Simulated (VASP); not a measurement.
An input for the unnamed code (written as the equivalent of a VASP run, and not itself run):

Unnamed-code input:
```yaml
crystal:
  lattice:
    - [3.5399740, 0.0000000, 0.0000000]
    - [-1.7699870, 3.0657070, 0.0000000]
    - [0.0000000, 0.0000000, 11.9425490]
  atoms:
    - { symbol: Mn, position: [0.3333330, 0.6666670, 0.1250000], spin: 4 }
    - { symbol: Mn, position: [0.6666670, 0.3333330, 0.6250000], spin: 4 }
    - { symbol: Mn, position: [0.6666670, 0.3333330, 0.8750000], spin: 4 }
    - { symbol: Mn, position: [0.3333330, 0.6666670, 0.3750000], spin: 4 }
    - { symbol: As, position: [0.0000000, 0.0000000, 0.0000000] }
    - { symbol: As, position: [0.0000000, 0.0000000, 0.5000000] }
    - { symbol: As, position: [0.3333330, 0.6666670, 0.7500000] }
    - { symbol: As, position: [0.6666670, 0.3333330, 0.2500000] }
kpoints:
  mp_grid: { grid: [7, 7, 2] }
hamiltonian:
  xc: pbe
  pseudopotentials: { kind: paw }
magnetization: { spin_polarized: true }
scf:
  occupations: { method: gaussian, width: 0.272 }
  max_iter: 100
output: { forces: true, stress: true, eigenvalues: true }
```

Write the VASP files for the same calculation (PBE).

This is not unique; one that fits is 
**KPOINTS**
```
Automatic mesh
0
G
7 7 2
0 0 0
```

### POSCAR
```
MnAs
1.0
  3.5399740000   0.0000000000   0.0000000000
 -1.7699870000   3.0657070000   0.0000000000
  0.0000000000   0.0000000000  11.9425490000
Mn As
4 4
Direct
  0.3333330000   0.6666670000   0.1250000000
  0.6666670000   0.3333330000   0.6250000000
  0.6666670000   0.3333330000   0.8750000000
  0.3333330000   0.6666670000   0.3750000000
  0.0000000000   0.0000000000   0.0000000000
  0.0000000000   0.0000000000   0.5000000000
  0.3333330000   0.6666670000   0.7500000000
  0.6666670000   0.3333330000   0.2500000000
```

**INCAR**
```
LORBIT = 11   ! lm-projected
ALGO = Normal   ! blocked Davidson
ISIF = 2   ! forces and stress, cell fixed
LCHARG = .FALSE.
PREC = Accurate
LREAL = .FALSE.
LASPH = .TRUE.   ! aspherical one-centre terms
EDIFF = 1E-6
SYSTEM = MnAs
ISMEAR = 0   ! Gaussian
MAGMOM = 4*4.0 4*0.0
LWAVE = .FALSE.
ISPIN = 2   ! spin-polarised
NELM = 100   ! most electronic steps
SIGMA = 0.272
GGA = PE
ENCUT = 150
LMAXMIX = 4
```

POTCAR, in this order: Mn_pv As (PBE.64 set). Program: vasp_std.

Limits of the translation: each code has its own PAW files, so the cut-off isn't converted (ENCUT is set for VASP's; basis.ecutwfc is left out, and the unnamed code then takes the one that its files recommend); the unnamed code stops its SCF on the density residual and VASP on the energy change (EDIFF).

The structure was generated: MnAs was put into an ordered model structure, which need not be its known phase. The cell was not relaxed at this level. The run is one of a series of settings (ENCUT = 150 against the base run), some of them coarse on purpose.
